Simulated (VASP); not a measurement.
# SrCa (Pm-3m) in VASP: single point with r2SCAN

Aim: the single point of SrCa with r2SCAN.

Program: VASP 6.6.1. These are calculated values, not measurements. Logs are shortened: lines on timing, memory, paths and dates and some standing lists are left out, and cuts for length are marked.

## 1. The cell of the first run

Symmetry: Pm-3m, No. 221, cubic system. The conventional cell has a = 3.869 Å, b = 3.869 Å, c = 3.869 Å, α = 90.00°, β = 90.00°, γ = 90.00°. Sr (site symmetry m-3m) has 8 Ca at 3.35 Å and 6 Sr at 3.87 Å within 4.4 Å. Ca (site symmetry m-3m) has 8 Sr at 3.35 Å and 6 Ca at 3.87 Å within 4.4 Å.

## 2. Single point, r2SCAN

POSCAR

```
SrCa
1.0
    3.8693290000      0.0000000000      0.0000000000
    0.0000000000      3.8693290000      0.0000000000
    0.0000000000      0.0000000000      3.8693290000
Sr Ca
1 1
Direct
    0.5000000000      0.5000000000      0.5000000000
    0.0000000000      0.0000000000      0.0000000000
```

INCAR.step1

```
SYSTEM = SrCa
PREC     = Accurate       ! precision mode
ENCUT    = 550            ! plane-wave cutoff, eV
ISMEAR   = 1              ! smearing method
SIGMA    = 0.0192         ! smearing width, eV
LREAL    = .FALSE.        ! projectors in reciprocal space
LASPH    = .TRUE.         ! aspherical terms in the spheres
NELM     = 120            ! most SCF steps
NBANDS   = 17             ! bands
GGA      = PE             ! functional
ALGO     = Normal         ! electronic algorithm
EDIFF    = 1E-5           ! SCF threshold, eV
LWAVE    = .TRUE.         ! write WAVECAR
LCHARG   = .FALSE.        ! write CHGCAR
GGA_COMPAT= .FALSE.
```

INCAR.step2

```
SYSTEM = SrCa
PREC     = Accurate       ! precision mode
ENCUT    = 550            ! plane-wave cutoff, eV
EDIFF    = 1E-6           ! SCF threshold, eV
ISMEAR   = 1              ! smearing method
SIGMA    = 0.0192         ! smearing width, eV
LREAL    = .FALSE.        ! projectors in reciprocal space
LASPH    = .TRUE.         ! aspherical terms in the spheres
NELM     = 120            ! most SCF steps
ALGO     = Normal         ! electronic algorithm
ISIF     = 2              ! what is computed and relaxed
LWAVE    = .FALSE.        ! write WAVECAR
LCHARG   = .FALSE.        ! write CHGCAR
METAGGA  = R2SCAN         ! meta-GGA
LMIXTAU  = .TRUE.       
NBANDS   = 17             ! bands
ISTART   = 1            
GGA_COMPAT= .FALSE.
```

KPOINTS

```
Automatic mesh
0
G
  7 7 7
  0 0 0
```

Potentials or basis: VASP PAW PBE potentials, release 64 (Sr_sv, Ca_sv).

Run with:

```
$ cat potpaw_PBE.64/Sr_sv/POTCAR potpaw_PBE.64/Ca_sv/POTCAR > POTCAR
$ cp INCAR.step1 INCAR
$ mpirun -np 1 vasp_std > vasp.out
$ cp INCAR.step2 INCAR
$ mpirun -np 1 vasp_std > vasp.out
```

OUTCAR:

```text
SYSTEM = SrCa
   PREC = Accurate
   ENCUT = 550
   EDIFF = 1E-6
   ISMEAR = 1
   LREAL = .FALSE.
   LASPH = .TRUE.
   NELM = 120
   ISIF = 2
   METAGGA = R2SCAN
   ISTART = 1

 ion  position               nearest neighbor table
   1  0.500  0.500  0.500-   2 3.35   2 3.35   2 3.35   2 3.35   2 3.35   2 3.35   2 3.35   2 3.35

   2  0.000  0.000  0.000-   1 3.35   1 3.35   1 3.35   1 3.35   1 3.35   1 3.35   1 3.35   1 3.35

  LATTYP: Found a simple cubic cell.
 ALAT       =     3.8693290000

  Lattice vectors:

 A1 = (   3.8693290000,   0.0000000000,   0.0000000000)
 A2 = (   0.0000000000,   3.8693290000,   0.0000000000)
 A3 = (   0.0000000000,   0.0000000000,   3.8693290000)

Analysis of symmetry for initial positions (statically):
=====================================================================
 Subroutine PRICEL returns:
 Original cell was already a primitive cell.

 Routine SETGRP: Setting up the symmetry group for a
 simple cubic supercell.

 Subroutine GETGRP returns: Found 48 space group operations
 (whereof 48 operations were pure point group operations)
 out of a pool of 48 trial point group operations.

The static configuration has the point symmetry O_h .

Analysis of symmetry for dynamics (positions and initial velocities):
=====================================================================
 Subroutine PRICEL returns:
 Original cell was already a primitive cell.

 Routine SETGRP: Setting up the symmetry group for a
 simple cubic supercell.

 Subroutine GETGRP returns: Found 48 space group operations
 (whereof 48 operations were pure point group operations)
 out of a pool of 48 trial point group operations.

The dynamic configuration has the point symmetry O_h .

 Subroutine INISYM returns: Found 48 space group operations
 (whereof 48 operations are pure point group operations),
 and found     1 'primitive' translations

----------------------------------------------------------------------------------------

                                     Primitive cell

  volume of cell :      57.9305

  direct lattice vectors                    reciprocal lattice vectors
     3.869329000  0.000000000  0.000000000     0.258442743  0.000000000  0.000000000
     0.000000000  3.869329000  0.000000000     0.000000000  0.258442743  0.000000000
     0.000000000  0.000000000  3.869329000     0.000000000  0.000000000  0.258442743

  length of vectors
     3.869329000  3.869329000  3.869329000     0.258442743  0.258442743  0.258442743

  position of ions in fractional coordinates (direct lattice)
     0.500000000  0.500000000  0.500000000
     0.000000000  0.000000000  0.000000000

  ion indices of the primitive-cell ions
   primitive index   ion index
                 1           1
                 2           2

----------------------------------------------------------------------------------------

 KPOINTS: Automatic mesh

Automatic generation of k-mesh.
 Grid dimensions read from file:
 generate k-points for:    7    7    7

 Generating k-lattice:

  Cartesian coordinates                     Fractional coordinates (reciprocal lattice)
     0.036920392  0.000000000  0.000000000     0.142857143  0.000000000  0.000000000
     0.000000000  0.036920392  0.000000000     0.000000000  0.142857143  0.000000000
     0.000000000  0.000000000  0.036920392     0.000000000  0.000000000  0.142857143

  Length of vectors
     0.036920392  0.036920392  0.036920392

  Shift w.r.t. Gamma in fractional coordinates (k-lattice)
     0.000000000  0.000000000  0.000000000

 Subroutine IBZKPT returns following result:
 ===========================================

 Found     20 irreducible k-points:

 Following reciprocal coordinates:
            Coordinates               Weight
  0.000000  0.000000  0.000000      1.000000
  0.142857  0.000000  0.000000      6.000000
  0.285714  0.000000  0.000000      6.000000
  0.428571  0.000000  0.000000      6.000000
  0.142857  0.142857  0.000000     12.000000
  0.285714  0.142857  0.000000     24.000000
[... 12 lines left out ...]
  0.428571  0.428571  0.285714     24.000000
  0.428571  0.428571  0.428571      8.000000
   k-points           NKPTS =     20   k-points in BZ     NKDIM =     20   number of bands    NBANDS=     17
   number of dos      NEDOS =    301   number of ions     NIONS =      2
   total plane-waves  NPLWV =  27000
   dimension x,y,z NGX =    30 NGY =   30 NGZ =   30
   dimension x,y,z NGXF=    60 NGYF=   60 NGZF=   60
   ions per type =               1   1
   NGX,Y,Z   is equivalent  to a cutoff of  12.89, 12.89, 12.89 a.u.
   NGXF,Y,Z  is equivalent  to a cutoff of  25.78, 25.78, 25.78 a.u.
 SYSTEM =  SrCa
   PREC   = accura    normal or accurate (medium, high low for compatibility)
   ISTART =      1    job   : 0-new  1-cont  2-samecut
   ICHARG =      0    charge: 1-file 2-atom 10-const
   ISPIN  =      1    spin polarized calculation?
   LNONCOLLINEAR =      F non collinear calculations
   LSORBIT =      F    spin-orbit coupling
   LASPH  =      T    aspherical Exc in radial PAW
   ENCUT  =  550.0 eV  40.42 Ry    6.36 a.u.   7.40  7.40  7.40*2*pi/ulx,y,z
   NELM   =    120;   NELMIN=  2; NELMDL=  0     # of ELM steps
   EDIFF  = 0.1E-05   stopping-criterion for ELM
   LREAL  =      F    real-space projection
   EDIFFG = 0.1E-04   stopping-criterion for IOM
   NSW    =      0    number of steps for IOM
   IBRION =     -1    ionic relax: 0-MD 1-quasi-New 2-CG
   NFREE  =      0    steps in history (QN), initial steepest desc. (CG)
   ISIF   =      2    stress and relaxation
   ISYM   =      2    0-nonsym 1-usesym 2-fastsym
   POTIM  = 0.5000    time-step for ionic-motion
   TEBEG  =    0.0;   TEEND  =   0.0 temperature during run
   PSTRESS=    0.0 pullay stress
   NELECT =      20.0000    total number of electrons
   NUPDOWN=      -1.0000    fix difference up-down
   EMIN   =  10.00;   EMAX   =-10.00  energy-range for DOS
   EFERMI =   0.00;   METHOD = LEGACY
   ISMEAR =     1;   SIGMA  =   0.02  broadening in eV -4-tet -1-fermi 0-gaus
   EFERMI_NEDOS =   21; number of points for ismear=-14 and -15
   IALGO  =     38    algorithm
   IMIX   =      4    mixing-type and parameters
     AMIX     =   0.40;   BMIX     =  1.00
     AMIX_MAG =   1.60;   BMIX_MAG =  1.00
  volume/ion in A,a.u.               =      28.97       195.47
  Fermi-wavevector in a.u.,A,eV,Ry     =   1.148460  2.170275 17.945542  1.318960
  Thomas-Fermi vector in A             =   2.285135
   LORBIT       =      0    0 simple, 1 ext, 2 COOP (PROOUT), +10 PAW based schemes
   METAGGA = R2SCAN    functional components
   LHFCALC =     F    Hartree Fock is set to
   AEXX    =    0.0000 exact exchange contribution
   IVDW    =     0    specifies the selected vdW correction
   LEPSILON=     F    determine dielectric tensor
   LRPA    =     F    only Hartree local field effects (RPA)
 non-spin polarized calculation
 Methfessel and Paxton  Order N= 1 SIGMA  =   0.02
  energy-cutoff  :      550.00
  volume of cell :       57.93
 maximum number of plane-waves:      1743
 NGX is ok and might be reduce to    30
   NGX = 15   NGY = 15   NGZ = 15

 number of electron      20.0000005 magnetization

 Free energy of the ion-electron system (eV)
  ---------------------------------------------------
  ext. energy  EPLUGINS =         0.00000000
  ---------------------------------------------------
  free energy    TOTEN  =       -20.60904281 eV

  energy without entropy =      -20.60872572  energy(sigma->0) =      -20.60893711

 E-fermi :   4.0133     XC(G=0):  -9.8717

 val. band max:        4.0109367018   @ k =   0.2857   0.1429   0.1429
 cond. band min:       4.0277427547   @ k =   0.4286   0.2857   0.2857
 fundamental gap:      0.0168060529
 Fermi energy:         4.0133221611

 k-point     1 :       0.0000    0.0000    0.0000
  band No.  band energies     occupation
      1     -38.7769      2.00000
      2     -32.7595      2.00000
      3     -18.9545      2.00000
      4     -18.9545      2.00000
      5     -18.9545      2.00000
      6     -14.1203      2.00000
[... 9 lines left out ...]
     16       9.2357      0.00000
     17      11.2442      0.00000

 k-point     2 :       0.1429    0.0000    0.0000
  band No.  band energies     occupation
      1     -38.7754      2.00000
      2     -32.7561      2.00000
      3     -18.9724      2.00000
      4     -18.9507      2.00000
      5     -18.9507      2.00000
      6     -14.1947      2.00000
[... 9 lines left out ...]
     16       9.4065      0.00000
     17       9.7190      0.00000

 k-point     3 :       0.2857    0.0000    0.0000
  band No.  band energies     occupation
      1     -38.7720      2.00000
      2     -32.7485      2.00000
      3     -19.0121      2.00000
      4     -18.9422      2.00000
      5     -18.9422      2.00000
      6     -14.3569      2.00000
[... 9 lines left out ...]
     16       8.4488      0.00000
     17       8.4488      0.00000

 k-point     4 :       0.4286    0.0000    0.0000
  band No.  band energies     occupation
      1     -38.7692      2.00000
      2     -32.7424      2.00000
      3     -19.0436      2.00000
      4     -18.9354      2.00000
      5     -18.9354      2.00000
      6     -14.4824      2.00000
[... 9 lines left out ...]
     16       7.6179      0.00000
     17       8.3850      0.00000

 k-point     5 :       0.1429    0.1429    0.0000
  band No.  band energies     occupation
      1     -38.7739      2.00000
      2     -32.7526      2.00000
      3     -18.9758      2.00000
      4     -18.9642      2.00000
      5     -18.9473      2.00000
      6     -14.2055      2.00000
[... 9 lines left out ...]
     16       8.8275      0.00000
     17       8.9641      0.00000

 k-point     6 :       0.2857    0.1429    0.0000
  band No.  band energies     occupation
      1     -38.7706      2.00000
      2     -32.7446      2.00000
      3     -19.0141      2.00000
      4     -18.9638      2.00000
      5     -18.9395      2.00000
      6     -14.3459      2.00000
[... 9 lines left out ...]
     16       8.2465      0.00000
     17       8.6770      0.00000
[... 201 lines left out ...]
 k-point    17 :       0.2857    0.2857    0.2857
  band No.  band energies     occupation
      1     -38.7632      2.00000
      2     -32.7226      2.00000
      3     -19.0075      2.00000
      4     -19.0058      2.00000
      5     -19.0058      2.00000
      6     -14.3009      2.00000
[... 9 lines left out ...]
     16       9.2825      0.00000
     17       9.7869      0.00000

 k-point    18 :       0.4286    0.2857    0.2857
  band No.  band energies     occupation
      1     -38.7608      2.00000
      2     -32.7153      2.00000
      3     -19.0462      2.00000
      4     -19.0075      2.00000
      5     -18.9955      2.00000
      6     -14.4011      2.00000
[... 9 lines left out ...]
     16       9.2883      0.00000
     17       9.6263      0.00000

 k-point    19 :       0.4286    0.4286    0.2857
  band No.  band energies     occupation
      1     -38.7585      2.00000
      2     -32.7079      2.00000
      3     -19.0418      2.00000
      4     -19.0413      2.00000
      5     -18.9925      2.00000
      6     -14.3922      2.00000
[... 9 lines left out ...]
     16       9.3115      0.00000
     17      10.2531      0.00000

 k-point    20 :       0.4286    0.4286    0.4286
  band No.  band energies     occupation
      1     -38.7562      2.00000
      2     -32.7006      2.00000
      3     -19.0323      2.00000
      4     -19.0288      2.00000
      5     -19.0288      2.00000
      6     -14.3978      2.00000
[... 9 lines left out ...]
     16       9.3265      0.00000
     17      11.1002      0.00000

------------------------ aborting loop because EDIFF is reached ----------------------------------------

  FORCE on cell =-STRESS in cart. coord.  units (eV):
  Direction    XX          YY          ZZ          XY          YZ          ZX
  --------------------------------------------------------------------------------------
  -------------------------------------------------------------------------------------
  Total        5.6174032      5.6174032      5.6174032      0.0000000     -0.0000000      0.0000000
  in kB      155.3599975    155.3599975    155.3599975      0.0000000     -0.0000000      0.0000000
  external PRESSURE =     155.3599975 kB  Pullay stress =       0.0000000 kB

 VOLUME and BASIS-vectors are now :
 -----------------------------------------------------------------------------
  energy-cutoff  :      550.00
  volume of cell :       57.93
      direct lattice vectors                 reciprocal lattice vectors
     3.869329000  0.000000000  0.000000000     0.258442743  0.000000000  0.000000000
     0.000000000  3.869329000  0.000000000     0.000000000  0.258442743  0.000000000
     0.000000000  0.000000000  3.869329000     0.000000000  0.000000000  0.258442743

 POSITION                                       TOTAL-FORCE (eV/Angst)
 -----------------------------------------------------------------------------------
      1.93466      1.93466      1.93466         0.000000      0.000000      0.000000
      0.00000      0.00000      0.00000         0.000000      0.000000      0.000000
 -----------------------------------------------------------------------------------
    total drift:                                0.000000      0.000000     -0.000000

  FREE ENERGIE OF THE ION-ELECTRON SYSTEM (eV)
  ---------------------------------------------------
  free  energy   TOTEN  =       -20.6090428108 eV

  energy  without entropy=      -20.6087257179  energy(sigma->0) =      -20.60893711
```

Wall time 41 s (1 thread of Intel Xeon 8481C, shared host); peak memory 0.18 GiB.

Results:

| Item | Value |
| --- | --- |
| Free energy | -20.6090 eV |
| Pressure | 15.5 GPa |
| Band gap on the k mesh | zero (bands 10 and 11 overlap by 1.38 eV) |

Caveat: the cell stands under pressure; the PAW data sets were made with another functional, which shifts forces and pressure a little.
